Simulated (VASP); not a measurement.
Level of theory: PBE GGA with D3 dispersion (Becke-Johnson damping), VASP's PBE PAW potentials (set 64) (plane waves; VASP).

VASP ran on this input.

### INCAR
```
# general
SYSTEM =C on Au
PREC   =Normal
ENCUT  =450
LREAL  =Auto
LASPH  =.True.
SYMPREC=1E-4

# electronic loop
EDIFF  =1E-6
NELM   =100
NELMIN =4
ALGO   =Normal
LMAXMIX=6

# smearing
ISMEAR =1
SIGMA  =0.1

# functional
GGA    =PE
IVDW   =12

# output
LWAVE  =.False.
LCHARG =.False.
LORBIT =11
LVHAR  =.True.

# other
LDIPOL =.True.
IDIPOL =3
DIPOL  =0.5 0.5 0.5
```

### POSCAR
```
C on Au
1
    4.9200000000     0.0000000000     0.0000000000
   -2.4600000000     4.2608450000     0.0000000000
    0.0000000000     0.0000000000    24.9667670000
Au C
12 8
Direct
  0.0000000000   0.0000000000   0.2836508243
  0.3331802172   0.0000000000   0.3833278872
  0.3339382671   0.3339382671   0.4809033845
  0.0000000000   0.0000000000   0.5797523270
  0.3333330000   0.6666670000   0.2835505199
  0.6668197828   0.6668197828   0.3833278872
  0.6660617329   0.0000000000   0.4809033845
  0.3333330000   0.6666670000   0.5808713792
  0.6666670000   0.3333330000   0.2835505199
  0.0000000000   0.3331802172   0.3833278872
  0.0000000000   0.6660617329   0.4809033845
  0.6666670000   0.3333330000   0.5808713792
  0.3331671107   0.1665898198   0.7144170353
  0.1665898198   0.3331671107   0.7144170353
  0.3333330000   0.6666670000   0.7142175117
  0.1665782909   0.8334101802   0.7144170353
  0.8334101802   0.1665782909   0.7144170353
  0.6666670000   0.3333330000   0.7142175117
  0.8334217091   0.6668328893   0.7144170353
  0.6668328893   0.8334217091   0.7144170353
```

### KPOINTS
```
Automatic mesh
0
Gamma
6 6 1
0 0 0
```

POTCAR, in this order: Au C (PBE.64 set). Program: vasp_std. Read from the step before: WAVECAR.

What VASP printed:

**OUTCAR**
```
 ion  position               nearest neighbor table
   1  0.000  0.000  0.284-   5 2.84   9 2.84   9 2.84   5 2.84   9 2.84   5 2.84   2 2.98   6 2.98
                            10 2.98
   2  0.333  0.000  0.383-  10 2.84   6 2.84  10 2.84   6 2.84  10 2.84   6 2.84   7 2.94   3 2.94
                            11 2.94   1 2.98   5 2.98   9 2.98
   3  0.334  0.334  0.481-  11 2.84  11 2.84   7 2.84   7 2.84   7 2.85  11 2.85   6 2.94  10 2.94
                             2 2.94   4 2.96  12 2.99   8 2.99
   4  0.000  0.000  0.580-   8 2.84  12 2.84  12 2.84   8 2.84  12 2.84   8 2.84   7 2.96  11 2.96
                             3 2.96
   5  0.333  0.667  0.284-   9 2.84   9 2.84   1 2.84   1 2.84   1 2.84   9 2.84   2 2.98  10 2.98
                             6 2.98
   6  0.667  0.667  0.383-   2 2.84  10 2.84   2 2.84  10 2.84  10 2.84   2 2.84   3 2.94  11 2.94
                             7 2.94   1 2.98   5 2.98   9 2.98
   7  0.666  0.000  0.481-   3 2.84  11 2.84   3 2.84  11 2.84   3 2.85  11 2.85   2 2.94  10 2.94
                             6 2.94   4 2.96  12 2.99   8 2.99
   8  0.333  0.667  0.581-  12 2.84  12 2.84  12 2.84   4 2.84   4 2.84   4 2.84  11 2.99   7 2.99
                             3 2.99
   9  0.667  0.333  0.284-   5 2.84   5 2.84   1 2.84   1 2.84   1 2.84   5 2.84  10 2.98   2 2.98
                             6 2.98
  10  0.000  0.333  0.383-   2 2.84   6 2.84   2 2.84   6 2.84   6 2.84   2 2.84  11 2.94   3 2.94
                             7 2.94   1 2.98   9 2.98   5 2.98
  11  0.000  0.666  0.481-   3 2.84   3 2.84   7 2.84   7 2.84   7 2.85   3 2.85  10 2.94   6 2.94
                             2 2.94   4 2.96   8 2.99  12 2.99
  12  0.667  0.333  0.581-   8 2.84   8 2.84   8 2.84   4 2.84   4 2.84   4 2.84   7 2.99  11 2.99
                             3 2.99
...
```

**OSZICAR**
```
       N       E                     dE             d eps       ncg     rms          rms(c)
DAV:   1    -0.110625439388E+03   -0.11063E+03   -0.37614E-02  1776   0.129E+00    0.355E-01
DAV:   2    -0.110801827477E+03   -0.17639E+00   -0.10029E+00  1826   0.668E+00    0.135E+00
DAV:   3    -0.110613513110E+03    0.18831E+00   -0.49347E-01  1868   0.470E+00    0.286E-01
DAV:   4    -0.110609711904E+03    0.38012E-02   -0.95603E-03  1492   0.403E-01    0.511E-02
DAV:   5    -0.110609814123E+03   -0.10222E-03   -0.10117E-03  1500   0.955E-02    0.206E-02
DAV:   6    -0.110609851734E+03   -0.37611E-04   -0.38944E-05  1598   0.235E-02    0.144E-02
DAV:   7    -0.110609850972E+03    0.76142E-06   -0.48410E-06  1124   0.131E-02
   1 F= -.11814236E+03 E0= -.11814064E+03  d E =-.515194E-02
```

**OUTCAR**
```
------------------------ aborting loop because EDIFF is reached ----------------------------------------
 Edisp (eV)   -7.53251
  FORCE on cell =-STRESS in cart. coord.  units (eV):
  Direction    XX          YY          ZZ          XY          YZ          ZX
  --------------------------------------------------------------------------------------
  Total      -1.70132    -1.70132     0.49356     0.00000     0.00000     0.00000
  in kB      -5.20802    -5.20802     1.51087     0.00000     0.00000     0.00000
  external pressure =       -2.97 kB  Pullay stress =        0.00 kB
  volume of cell :      523.39
      direct lattice vectors                 reciprocal lattice vectors
     4.920000000  0.000000000  0.000000000     0.203252033  0.117347615  0.000000000
    -2.460000000  4.260845000  0.000000000     0.000000000  0.234695231  0.000000000
     0.000000000  0.000000000 24.966767000     0.000000000  0.000000000  0.040053244
 POSITION                                       TOTAL-FORCE (eV/Angst)
 -----------------------------------------------------------------------------------
      0.00000      0.00000      7.08184        -0.000000      0.000000     -0.012979
      1.63925      0.00000      9.57046         0.006596      0.000000     -0.008893
      0.82149      1.42286     12.00660        -0.006880     -0.011916     -0.001513
      0.00000      0.00000     14.47454        -0.000000      0.000000      0.015770
     -0.00000      2.84056      7.07934        -0.000000      0.000000     -0.019492
      1.64038      2.84122      9.57046        -0.003298     -0.005712     -0.008893
      3.27702      0.00000     12.00660         0.013760      0.000000     -0.001513
     -0.00000      2.84056     14.50248        -0.000000      0.000000     -0.023117
      2.46000      1.42028      7.07934        -0.000000      0.000000     -0.019492
     -0.81962      1.41963      9.57046        -0.003298      0.005712     -0.008893
     -1.63851      2.83799     12.00660        -0.006880      0.011916     -0.001513
      2.46000      1.42028     14.50248        -0.000000      0.000000     -0.023117
      1.22937      0.70981     17.83668         0.020676      0.008082      0.014605
      0.00003      1.41957     17.83668        -0.003338      0.021947      0.014605
     -0.00000      2.84056     17.83170        -0.000000      0.000000      0.013010
     -1.23062      3.55103     17.83668         0.020676     -0.008082      0.014605
      3.69060      0.70976     17.83668        -0.017337      0.013864      0.014605
      2.46000      1.42028     17.83170        -0.000000      0.000000      0.013010
      2.46003      2.84127     17.83668        -0.003338     -0.021947      0.014605
      1.23060      3.55108     17.83668        -0.017337     -0.013864      0.014605
 -----------------------------------------------------------------------------------
    total drift:                               -0.000001     -0.000001     -0.004003
  FREE ENERGIE OF THE ION-ELECTRON SYSTEM (eV)
  ---------------------------------------------------
  free  energy   TOTEN  =      -118.1423622310 eV

  energy  without entropy=     -118.1372102867  energy(sigma->0) =     -118.14064492

 total charge

# of ion       s       p       d       tot
------------------------------------------
    1        0.569   0.278   8.754   9.601
    2        0.537   0.338   8.773   9.648
    3        0.537   0.339   8.774   9.650
    4        0.574   0.286   8.755   9.615
    5        0.569   0.278   8.754   9.601
    6        0.537   0.338   8.773   9.648
    7        0.537   0.339   8.774   9.650
    8        0.573   0.283   8.756   9.612
    9        0.569   0.278   8.754   9.601
   10        0.537   0.338   8.773   9.648
   11        0.537   0.339   8.774   9.650
   12        0.573   0.283   8.756   9.612
   13        0.867   1.792   0.000   2.660
   14        0.867   1.792   0.000   2.660
   15        0.867   1.790   0.000   2.657
   16        0.867   1.792   0.000   2.660
   17        0.867   1.792   0.000   2.660
   18        0.867   1.790   0.000   2.657
   19        0.867   1.792   0.000   2.660
   20        0.867   1.792   0.000   2.660
--------------------------------------------------
tot         13.587  18.048 105.171 136.806
```
(Selected blocks of OUTCAR.)

The cell holds vacuum, so its volume and its stress in kB are not those of a bulk material. At this cut-off the stress also carries a Pulay error.

The cell is one graphene layer on a four-layer gold slab. Both share graphene's in-plane lattice, so the gold is compressed in the plane, and the energy and stress include that strain.
